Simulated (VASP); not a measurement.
# Driving VASP from ASE on CuBiSeO

Do ASE scripts that read CuBiSeO from different structure formats give one answer, and do several routes find one equilibrium volume? All runs use LDA. Left out of this account: 1 further run (fields: a reference on another mesh). The start is a computed cell from the Materials Project.

Method: LDA; plane waves and PAW (Cu, Bi_d, Se, O), in VASP 6.6.1.

## (1) The structure

Symmetry: P4/nmm, No. 129, tetragonal system. The conventional cell has a = 3.950 Å, b = 3.950 Å, c = 9.068 Å, α = 90.00°, β = 90.00°, γ = 90.00°. Cu has 4 Se at 2.52 Å and 4 Cu at 2.79 Å nearest. Nearest to Bi lie 4 O at 2.35 Å and 4 Se at 3.27 Å. Se has 4 Cu at 2.52 Å and 4 Bi at 3.27 Å nearest. Nearest to O lie 4 Bi at 2.35 Å. Farther neighbours and most contacts between anions are not listed.

Structure file:

```
Cu Bi Se O
1.0
     3.94971    0.00000    0.00000
     0.00000    3.94971    0.00000
     0.00000    0.00000    9.06751
Cu Bi Se O
2 2 2 2
Direct
  0.00000 0.00000 0.50000
  0.50000 0.50000 0.50000
  0.00000 0.50000 0.86018
  0.50000 0.00000 0.13982
  0.50000 0.00000 0.67282
  0.00000 0.50000 0.32718
  0.50000 0.50000 0.00000
  0.00000 0.00000 0.00000
```

## (2) Self-consistent run (LDA, through ASE)

A single point through ASE, with the structure typed into the script.

File run.py:

```python
import numpy as np
from ase.calculators.vasp import Vasp
from ase import Atoms
from ase.dft.bandgap import bandgap

atoms = Atoms(['Cu', 'Cu', 'Bi', 'Bi', 'Se', 'Se', 'O', 'O'],
              cell=[[3.949713, 0.0, 0.0], [0.0, 3.949713, 0.0], [0.0, 0.0, 9.067505]],
              scaled_positions=[[0.0, 0.0, 0.5], [0.5, 0.5, 0.5], [0.0, 0.5, 0.860179], [0.5, 0.0, 0.139821], [0.5, 0.0, 0.672824], [0.0, 0.5, 0.327176], [0.5, 0.5, 0.0], [0.0, 0.0, 0.0]],
              pbc=True)

calc = Vasp(
    xc='lda',
    pp='LDA',
    prec='Accurate',
    encut=520,
    ediff=1e-06,
    nelm=100,
    ismear=-1,
    sigma=0.05,
    lreal=False,
    algo='Normal',
    nbands=47,
    lasph=True,
    lorbit=11,
    lwave=False,
    lcharg=False,
    kpar=8,
    isif=2,
    pp_version='64',
    setups={'Cu': '', 'Bi': '_d', 'Se': '', 'O': ''},
    kpts=(8, 8, 4),
    gamma=True,
    txt='vasp.out',
)
atoms.calc = calc

print("energy (eV):", round(atoms.get_potential_energy(), 6))
print("Fermi level (eV):", round(calc.get_fermi_level(), 4))
print("forces (eV/A):")
print(np.round(atoms.get_forces(), 4))
print("stress (GPa, Voigt, tension positive):", np.round(atoms.get_stress() * 160.21766, 3))
gap, p1, p2 = bandgap(calc, direct=False)
print("gap on the mesh (eV):", round(gap, 4))
```

Potentials, in the order of the species: Cu, Bi_d, Se and O (LDA family, release 64).

Command:

```console
> export ASE_VASP_COMMAND="mpirun -np 8 vasp_std"
> python run.py
```

Output:

```text
energy (eV): -43.653176
Fermi level (eV): 6.7722
forces (eV/A):
[[ 0.      0.      0.    ]
 [-0.      0.      0.    ]
 [ 0.      0.      0.3934]
 [-0.      0.     -0.3934]
 [ 0.      0.     -0.3625]
 [-0.     -0.      0.3625]
 [ 0.      0.      0.    ]
 [ 0.     -0.      0.    ]]
stress (GPa, Voigt, tension positive): [ 7.078  7.078  6.419 -0.    -0.    -0.   ]
gap on the mesh (eV): 0.1642
```

Run time: 26 s. Hardware: 8 MPI ranks of AMD EPYC 9R45, shared host; peak memory 3.2 GiB; 2.9 min of CPU time.

Lines that name or quote the potential files are left out of all logs, and their timing lines are given in words.

ASE turned this into the INCAR:

```
ENCUT = 520.000000
SIGMA = 0.050000
EDIFF = 1.00e-06
ALGO = Normal
PREC = Accurate
ISIF = 2
ISMEAR = -1
KPAR = 8
LORBIT = 11
NBANDS = 47
NELM = 100
LASPH = .TRUE.
LCHARG = .FALSE.
LWAVE = .FALSE.
LREAL = .FALSE.
```

ASE turned this into the KPOINTS:

```
KPOINTS created by Atomic Simulation Environment
0
Gamma
8 8 4
0 0 0
```

VASP's own log, vasp.out:

```text
[banner, memory and clock lines left out]
running    8 mpi-ranks, on    1 nodes
 distrk:  each k-point on    1 cores,    8 groups
 distr:  one band on    1 cores,    1 groups

 POSCAR found type information on POSCAR CuBiSeO
 POSCAR found :  4 types and       8 ions
|                                                                             |
|           W    W    AA    RRRRR   N    N  II  N    N   GGGG   !!!           |
|           W    W   A  A   R    R  NN   N  II  NN   N  G    G  !!!           |
|           W    W  A    A  R    R  N N  N  II  N N  N  G       !!!           |
|           W WW W  AAAAAA  RRRRR   N  N N  II  N  N N  G  GGG   !            |
|           WW  WW  A    A  R   R   N   NN  II  N   NN  G    G                |
|           W    W  A    A  R    R  N    N  II  N    N   GGGG   !!!           |
|                                                                             |
|     For optimal performance we recommend to set                             |
|       NCORE = 2 up to number-of-cores-per-socket                            |
|     NCORE specifies how many cores store one orbital (NPAR=cpu/NCORE).      |
|     This setting can greatly improve the performance of VASP for DFT.       |
|     The default, NCORE=1 might be grossly inefficient on modern             |
|     multi-core architectures or massively parallel machines. Do your        |
|     Unfortunately you need to use the default for GW and RPA                |
|     calculations (for HF NCORE is supported but not extensively tested      |
|     yet).                                                                   |
|                                                                             |

 LDA part: xc-table for (Slater(with rela. corr.)+CA(PZ))
 , standard interpolation
 POSCAR, INCAR and KPOINTS ok, starting setup
 FFT: planning ... GRIDC
 FFT: planning ... GRID_SOFT
 FFT: planning ... GRID
 WAVECAR not read
 entering main loop
       N       E                     dE             d eps       ncg     rms          rms(c)
DAV:   1     0.883909646545E+03    0.88391E+03   -0.35229E+04  4230   0.207E+03
DAV:   2     0.110520004105E+03   -0.77339E+03   -0.74487E+03  4300   0.546E+02
DAV:   3    -0.368871007294E+02   -0.14741E+03   -0.14141E+03  5508   0.236E+02
DAV:   4    -0.486762437795E+02   -0.11789E+02   -0.11599E+02  5935   0.688E+01
DAV:   5    -0.490512563489E+02   -0.37501E+00   -0.37427E+00  6462   0.140E+01    0.155E+01
DAV:   6    -0.457008344170E+02    0.33504E+01   -0.42750E+01  6335   0.943E+01    0.999E+00
DAV:   7    -0.436093752566E+02    0.20915E+01   -0.12125E+01  5676   0.711E+01    0.384E+00
DAV:   8    -0.436931025754E+02   -0.83727E-01   -0.23928E+00  6041   0.748E+00    0.183E+00
DAV:   9    -0.436568065137E+02    0.36296E-01   -0.11215E-01  5912   0.250E+00    0.460E-01
DAV:  10    -0.436555100708E+02    0.12964E-02   -0.53301E-02  6023   0.354E+00    0.304E-01
DAV:  11    -0.436542321285E+02    0.12779E-02   -0.10394E-02  6572   0.185E+00    0.804E-02
DAV:  12    -0.436543472246E+02   -0.11510E-03   -0.13674E-03  6338   0.609E-01    0.617E-02
DAV:  13    -0.436542740038E+02    0.73221E-04   -0.51212E-04  6572   0.372E-01    0.114E-02
DAV:  14    -0.436542778633E+02   -0.38595E-05   -0.74906E-05  6023   0.681E-02    0.911E-03
DAV:  15    -0.436542772809E+02    0.58237E-06   -0.54073E-06  4896   0.156E-02
   1 F= -.43654277E+02 E0= -.43653176E+02  d E =-.220273E-02
```

OUTCAR, selected parts (step 2):

```text
ion  position               nearest neighbor table
   1  0.000  0.000  0.500-   5 2.52   6 2.52   6 2.52   5 2.52   2 2.79   2 2.79   2 2.79   2 2.79

  LATTYP: Found a simple tetragonal cell.
 ALAT       =     3.9497130000
 C/A-ratio  =     2.2957376903

 Subroutine GETGRP returns: Found 16 space group operations
 (whereof  8 operations were pure point group operations)

The static configuration has the point symmetry D_2d.
 The point group associated with its full space group is D_4h.

 Found     45 irreducible k-points:

   k-points           NKPTS =     45   k-points in BZ     NKDIM =     45   number of bands    NBANDS=     47

   dimension x,y,z NGX =    30 NGY =   30 NGZ =   70
   dimension x,y,z NGXF=    60 NGYF=   60 NGZF=  140

   ENCUT  =  520.0 eV  38.22 Ry    6.18 a.u.   7.34  7.34 16.86*2*pi/ulx,y,z

   NELECT =      76.0000    total number of electrons

 k-points in reciprocal lattice and weights: KPOINTS created by Atomic Simulation Env
   0.00000000  0.00000000  0.00000000       0.004
   0.12500000  0.00000000  0.00000000       0.016
   0.25000000  0.00000000  0.00000000       0.016
   0.37500000  0.00000000  0.00000000       0.016
   0.50000000  0.00000000  0.00000000       0.008
   0.12500000  0.12500000  0.00000000       0.016
   0.25000000  0.12500000  0.00000000       0.031
   0.37500000  0.12500000  0.00000000       0.031
   0.50000000  0.12500000  0.00000000       0.016
[...]
0.50000000  0.37500000  0.50000000       0.016
   0.50000000  0.50000000  0.50000000       0.004

 average (electrostatic) potential at core
       1 -64.5922       2 -64.5922       3-105.1449       4-105.1449       5 -57.7516
       6 -57.7516       7 -70.2474       8 -70.2474

 E-fermi :   6.7722

 k-point     1 :       0.0000    0.0000    0.0000
  band No.  band energies     occupation
    ...
     34       5.2375      2.00000
     35       5.3982      2.00000
     36       5.8147      2.00000
     37       6.2357      1.99996
     38       6.2357      1.99996
     39       6.8694      0.25012
     40       7.5021      0.00000
     41       9.6951      0.00000
     42       9.6951      0.00000
     43      10.0820      0.00000
    ...

 k-point     2 :       0.1250    0.0000    0.0000
  band No.  band energies     occupation
    ...
     34       5.1107      2.00000
     35       5.5362      2.00000
     36       5.9235      2.00000
     37       6.1650      1.99999
     38       6.2899      1.99987
     39       7.4482      0.00000
     40       7.8784      0.00000
     41       8.8747      0.00000
     42       9.6208      0.00000
     43       9.9089      0.00000
    ...

 k-point     3 :       0.2500    0.0000    0.0000
  band No.  band energies     occupation
    ...
     34       4.9058      2.00000
     35       5.7826      2.00000
     36       5.9962      2.00000
     37       6.2126      1.99997
     38       6.4174      1.99834
     39       7.9441      0.00000
     40       8.4305      0.00000
     41       8.6730      0.00000
     42       9.3298      0.00000
     43       9.4402      0.00000
    ...

  Total       -6.2495448     -6.2495448     -5.6672657      0.0000000     -0.0000000      0.0000000
  in kB      -70.7848119    -70.7848119    -64.1896890      0.0000000     -0.0000000      0.0000000
  external PRESSURE =     -68.5864376 kB  Pullay stress =       0.0000000 kB

  energy-cutoff  :      520.00
  volume of cell :      141.46
      direct lattice vectors                 reciprocal lattice vectors
     3.949713000  0.000000000  0.000000000     0.253182953  0.000000000  0.000000000
     0.000000000  3.949713000  0.000000000     0.000000000  0.253182953  0.000000000
     0.000000000  0.000000000  9.067505000     0.000000000  0.000000000  0.110283920

 POSITION                                       TOTAL-FORCE (eV/Angst)
 -----------------------------------------------------------------------------------
      0.00000      0.00000      4.53375         0.000000      0.000000      0.000000
      1.97486      1.97486      4.53375        -0.000000      0.000000      0.000000
      0.00000      1.97486      7.79968         0.000000      0.000000      0.393424
      1.97486      0.00000      1.26783        -0.000000      0.000000     -0.393424
      1.97486      0.00000      6.10083         0.000000      0.000000     -0.362491
      0.00000      1.97486      2.96667        -0.000000     -0.000000      0.362491
      1.97486      1.97486      0.00000         0.000000      0.000000      0.000000
      0.00000      0.00000      0.00000         0.000000     -0.000000      0.000000
 -----------------------------------------------------------------------------------
    total drift:                                0.000000      0.000000      0.000000

  FREE ENERGIE OF THE ION-ELECTRON SYSTEM (eV)
  ---------------------------------------------------
  free  energy   TOTEN  =       -43.6542772809 eV

  energy  without entropy=      -43.6520745531  energy(sigma->0) =      -43.65317592

 total charge
# of ion       s       p       d       tot
------------------------------------------
    1        0.347   0.307   9.280   9.934
    2        0.347   0.307   9.280   9.934
    3        1.633   0.895  10.001  12.529
    4        1.633   0.895  10.001  12.529
    5        1.452   2.337   0.046   3.835
    6        1.452   2.337   0.046   3.835
    7        1.570   3.366   0.000   4.935
    8        1.570   3.366   0.000   4.935
--------------------------------------------------
tot         10.002  13.809  38.655  62.466

[... 3 further parts left out ...]
```

The gap is read on the k-mesh alone, so it is an upper bound where the band edges lie off the mesh. At this level the cell is under a tension of 6.9 GPa, so at these settings it is away from equilibrium.

This step gave:

* electronic steps: 15
* electrons: 76
* bands: 47
* irreducible k points: 45
* symmetry operations: 16
* free energy (TOTEN): -43.65 eV
* energy at zero smearing: -43.65 eV
* Fermi energy: 6.772 eV
* pressure: -6.859 GPa
* metallic: no
* valence top at k: 0.25, 0, 0.5
* conduction bottom at k: 0, 0, 0.5
* least direct gap at k: 0, 0, 0.5
* gap on the k-mesh: 0.1642 eV
* least direct gap on the k-mesh: 0.2036 eV

Force by atom:

```csv
atom,x (eV/Å),y (eV/Å),z (eV/Å),size
Cu1,0.000,0.000,0.000,0.000
Cu2,0.000,0.000,0.000,0.000
Bi3,0.000,0.000,0.393,0.393
Bi4,0.000,0.000,-0.393,0.393
Se5,0.000,0.000,-0.362,0.362
Se6,0.000,0.000,0.362,0.362
O7,0.000,0.000,0.000,0.000
O8,0.000,0.000,0.000,0.000
```

The pressure is -6.86 GPa and the largest force 0.393 eV/Å, so the cell is not at a minimum at these settings.

(Continued in part 2 of 4.)

[Lines on the potential files, build, host, timing and source positions are cut from VASP's logs without a mark.]

[Logs are printed without paths, hosts, clocks, repeated set-up lines and the standing remarks that a program may print on its own settings, such as how far it seeks lower states.]

[Hosts, paths, dates, database ids (printed as entryN), source tags and the programs' standing remarks are cut or masked in the printed files.]

[A measured line is paired with the nearest computed mode of its activity, which favours agreement.]

[In band tables of VASP the shares of atoms and orbitals are scaled to a sum of 1 inside the atoms' spheres.]
